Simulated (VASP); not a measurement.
Output of a VASP run:

OUTCAR:
```
 ion  position               nearest neighbor table
   1  0.750  0.250  0.750-   5 2.16   6 2.16   4 3.53   2 3.53   3 3.53   3 3.53   4 3.53   2 3.53
                             3 3.53   3 3.53   2 3.53   4 3.53   4 3.53   2 3.53
   2  0.250  0.750  0.750-   5 2.16   6 2.16   4 3.53   1 3.53   3 3.53   3 3.53   4 3.53   1 3.53
                             4 3.53   4 3.53   1 3.53   3 3.53   3 3.53   1 3.53
   3  0.750  0.750  0.250-   5 2.16   6 2.16   4 3.53   1 3.53   2 3.53   1 3.53   2 3.53   1 3.53
                             4 3.53   1 3.53   2 3.53   4 3.53   2 3.53   4 3.53
   4  0.250  0.250  0.250-   5 2.16   6 2.16   3 3.53   1 3.53   2 3.53   1 3.53   2 3.53   2 3.53
                             3 3.53   2 3.53   1 3.53   3 3.53   1 3.53   3 3.53
   5  0.000  0.000  0.000-   1 2.16   2 2.16   3 2.16   4 2.16
   6  0.500  0.500  0.500-   1 2.16   2 2.16   3 2.16   4 2.16
  LATTYP: Found a simple cubic cell.
 ALAT       =     4.9906162001
 Subroutine PRICEL returns:
 Original cell was already a primitive cell.
 Subroutine GETGRP returns: Found 48 space group operations
The static configuration has the point symmetry T_d .
 The point group associated with its full space group is O_h .
The dynamic configuration has the point symmetry T_d .
 Subroutine INISYM returns: Found 48 space group operations
 Subroutine IBZKPT returns following result:
 Found     20 irreducible k-points:

 Following reciprocal coordinates:
            Coordinates               Weight
  0.000000  0.000000  0.000000      1.000000
  0.166667  0.000000  0.000000      6.000000
  0.333333  0.000000  0.000000      6.000000
  0.500000  0.000000  0.000000      3.000000
  0.166667  0.166667  0.000000     12.000000
  0.333333  0.166667  0.000000     24.000000
  0.500000  0.166667  0.000000     12.000000
  0.333333  0.333333  0.000000     12.000000
  0.500000  0.333333  0.000000     12.000000
  0.500000  0.500000  0.000000      3.000000
  0.166667  0.166667  0.166667      8.000000
  0.333333  0.166667  0.166667     24.000000
  0.500000  0.166667  0.166667     12.000000
  0.333333  0.333333  0.166667     24.000000
  0.500000  0.333333  0.166667     24.000000
  0.500000  0.500000  0.166667      6.000000
  0.333333  0.333333  0.333333      8.000000
  0.500000  0.333333  0.333333     12.000000
  0.500000  0.500000  0.333333      6.000000
  0.500000  0.500000  0.500000      1.000000
   k-points           NKPTS =     20   k-points in BZ     NKDIM =     20   number of bands    NBANDS=     33
   number of dos      NEDOS =    301   number of ions     NIONS =      6
   total plane-waves  NPLWV =  64000
   dimension x,y,z NGX =    40 NGY =   40 NGZ =   40
   dimension x,y,z NGXF=    80 NGYF=   80 NGZF=   80
   ions per type =               4   2
   PREC   = accura    normal or accurate (medium, high low for compatibility)
   ISTART =      0    job   : 0-new  1-cont  2-samecut
   ICHARG =      2    charge: 1-file 2-atom 10-const
   ISPIN  =      1    spin polarized calculation?
   LNONCOLLINEAR =      F non collinear calculations
   LSORBIT =      F    spin-orbit coupling
   INIWAV =      1    electr: 0-lowe 1-rand  2-diag
   ENCUT  =  520.0 eV  38.22 Ry    6.18 a.u.   9.28  9.28  9.28*2*pi/ulx,y,z
   NELM   =    100;   NELMIN=  2; NELMDL= -5     # of ELM steps
   EDIFF  = 0.1E-06   stopping-criterion for ELM
   LREAL  =      F    real-space projection
   NLSPLINE    = F    spline interpolate recip. space projectors
   LMAXMIX     =    4 max onsite mixed and CHGCAR
   VOSKOWN=      0    Vosko Wilk Nusair interpolation
   EDIFFG = 0.1E-05   stopping-criterion for IOM
   NSW    =      0    number of steps for IOM
   NBLOCK =      1;   KBLOCK =      1    inner block; outer block
   IBRION =     -1    ionic relax: 0-MD 1-quasi-New 2-CG
   NFREE  =      0    steps in history (QN), initial steepest desc. (CG)
   ISIF   =      2    stress and relaxation
   ISYM   =      2    0-nonsym 1-usesym 2-fastsym
   TEIN   =    0.0    initial temperature
   TEBEG  =    0.0;   TEEND  =   0.0 temperature during run
   SMASS  =  -3.00    Nose mass-parameter (am)
   PSTRESS=    0.0 pullay stress
   NELECT =      56.0000    total number of electrons
   EFERMI =   0.00;   METHOD = LEGACY
   ISMEAR =     1;   SIGMA  =   0.10  broadening in eV -4-tet -1-fermi 0-gaus
   IALGO  =     38    algorithm
...
```

File OSZICAR:
```
       N       E                     dE             d eps       ncg     rms          rms(c)
DAV:   1     0.388193810012E+03    0.38819E+03   -0.28323E+04  1320   0.160E+03
DAV:   2     0.146495850364E+02   -0.37354E+03   -0.36066E+03  1447   0.345E+02
DAV:   3    -0.108130219703E+02   -0.25463E+02   -0.25151E+02  1535   0.847E+01
DAV:   4    -0.112050309606E+02   -0.39201E+00   -0.39132E+00  1448   0.116E+01
DAV:   5    -0.112098400728E+02   -0.48091E-02   -0.48076E-02  1504   0.123E+00    0.177E+01
DAV:   6    -0.660478409503E+01    0.46051E+01   -0.37929E+01  1668   0.396E+01    0.109E+01
DAV:   7    -0.581024816183E+01    0.79454E+00   -0.45185E+00  1521   0.158E+01    0.660E+00
DAV:   8    -0.586182731509E+01   -0.51579E-01   -0.15214E+00  1354   0.691E+00    0.223E+00
DAV:   9    -0.580272318914E+01    0.59104E-01   -0.23913E-01  1405   0.275E+00    0.366E-01
DAV:  10    -0.580337369830E+01   -0.65051E-03   -0.66543E-03  1341   0.568E-01    0.273E-01
DAV:  11    -0.580283448803E+01    0.53921E-03   -0.15479E-03  1430   0.263E-01    0.790E-02
DAV:  12    -0.580286616898E+01   -0.31681E-04   -0.16799E-04  1716   0.909E-02    0.304E-02
DAV:  13    -0.580285839243E+01    0.77766E-05   -0.35060E-05  1633   0.396E-02    0.599E-03
DAV:  14    -0.580285827511E+01    0.11731E-06   -0.56144E-06  1346   0.141E-02    0.237E-03
DAV:  15    -0.580285835239E+01   -0.77274E-07   -0.69710E-07  1250   0.493E-03
   1 F= -.58028584E+01 E0= -.58030377E+01  d E =0.537909E-03
```

### OUTCAR
```
------------------------ aborting loop because EDIFF is reached ----------------------------------------
  FORCE on cell =-STRESS in cart. coord.  units (eV):
  Direction    XX          YY          ZZ          XY          YZ          ZX
  --------------------------------------------------------------------------------------
  Total       -1.3262472     -1.3262472     -1.3262472      0.0000000      0.0000000      0.0000000
  in kB      -17.0951359    -17.0951359    -17.0951359      0.0000000      0.0000000      0.0000000
  external PRESSURE =     -17.0951359 kB  Pullay stress =       0.0000000 kB
  volume of cell :      124.30
      direct lattice vectors                 reciprocal lattice vectors
     4.990616200  0.000000000  0.000000000     0.200376058  0.000000000  0.000000000
     0.000000000  4.990616200  0.000000000     0.000000000  0.200376058  0.000000000
     0.000000000  0.000000000  4.990616200     0.000000000  0.000000000  0.200376058
  FREE ENERGIE OF THE ION-ELECTRON SYSTEM (eV)
  ---------------------------------------------------
  free  energy   TOTEN  =        -5.8028583524 eV

  energy  without entropy=       -5.8033962617  energy(sigma->0) =       -5.80303766
```
(Selected blocks of OUTCAR.)

**POSCAR**
```
Ag2O
1
    4.9906162001     0.0000000000     0.0000000000
    0.0000000000     4.9906162001     0.0000000000
    0.0000000000     0.0000000000     4.9906162001
Ag O
4 2
Direct
  0.7500000000   0.2500000000   0.7500000000
  0.2500000000   0.7500000000   0.7500000000
  0.7500000000   0.7500000000   0.2500000000
  0.2500000000   0.2500000000   0.2500000000
  0.0000000000   1.0000000000   0.0000000000
  0.5000000000   0.5000000000   0.5000000000
```

### Question
Write an INCAR and KPOINTS that could have produced this output.

### Answer
Several could match; the one computed here: the input of the run itself, vdW-DF2, plane waves, VASP's PBE PAW potentials (set 64).

**KPOINTS**
```
kpoints
0
Gamma
 6 6 6
0 0 0
```

**INCAR**
```
# general
SYSTEM   = Ag2O
PREC     = Accurate
ENCUT    = 520
LREAL    = .FALSE.
LASPH    = .TRUE.

# electronic loop
EDIFF    = 1E-7
NELM     = 100
ALGO     = Normal
LMAXMIX  = 4

# smearing
ISMEAR   = 1
SIGMA    = 0.1

# functional
GGA      = ML
LUSE_VDW = .TRUE.
AGGAC    = 0.0
ZAB_VDW  = -1.8867

# ions
ISIF     = 2

# output
LWAVE    = .FALSE.
LCHARG   = .FALSE.
```

POTCAR, in this order: Ag O (PBE.64 set). Program: vasp_std.

The compound is Ag2O in the cuprite structure. This cell is one point of a volume scan, at 1.03 of the reference volume.
